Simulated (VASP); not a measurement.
OSZICAR of a VASP run on Sr (fcc):

**OSZICAR**
```
       N       E                     dE             d eps       ncg     rms          rms(c)
DAV:   1     0.372030032850E+02    0.37203E+02   -0.47508E+03  1062   0.903E+02
DAV:   2    -0.199597563409E+00   -0.37403E+02   -0.37148E+02  1210   0.165E+02
DAV:   3    -0.160070323893E+01   -0.14011E+01   -0.13952E+01  1575   0.269E+01
DAV:   4    -0.163990650325E+01   -0.39203E-01   -0.39187E-01  1534   0.400E+00
DAV:   5    -0.164068397936E+01   -0.77748E-03   -0.77732E-03  1676   0.381E-01    0.109E+01
DAV:   6    -0.164169455012E+01   -0.10106E-02   -0.63303E-03  1342   0.110E+00    0.613E+00
DAV:   7    -0.164230052186E+01   -0.60597E-03   -0.11254E-02  1216   0.145E+00    0.289E-01
DAV:   8    -0.164229555497E+01    0.49669E-05   -0.18083E-03  1674   0.261E-01    0.121E-01
DAV:   9    -0.164231417930E+01   -0.18624E-04   -0.22130E-05  1458   0.561E-02    0.364E-02
DAV:  10    -0.164232777014E+01   -0.13591E-04   -0.87396E-06  1309   0.306E-02    0.343E-02
DAV:  11    -0.164232719246E+01    0.57768E-06   -0.47676E-07  1581   0.715E-03    0.114E-02
DAV:  12    -0.164232648214E+01    0.71032E-06   -0.27677E-07  1376   0.426E-03    0.344E-03
DAV:  13    -0.164232662416E+01   -0.14201E-06   -0.13592E-08   705   0.132E-03    0.209E-04
DAV:  14    -0.164232663807E+01   -0.13916E-07   -0.19626E-09   690   0.346E-04
   1 F= -.16423266E+01 E0= -.16417372E+01  d E =-.117890E-02
```

**Question.** Which electronic solver shows in the log?

**Answer.** It is blocked Davidson (ALGO = Normal, or the opening steps of other solvers). The INCAR had ALGO = Normal.

**Question.** Can the final energy be trusted as converged?

**Answer.** The calculation finished and met its thresholds. It stopped with EDIFF = 1E-7, NELM = 100 (PBE GGA, plane waves, VASP's PBE PAW potentials (set 64)).

The compound is Sr in the fcc structure. This cell was strained or had an atom moved on purpose.
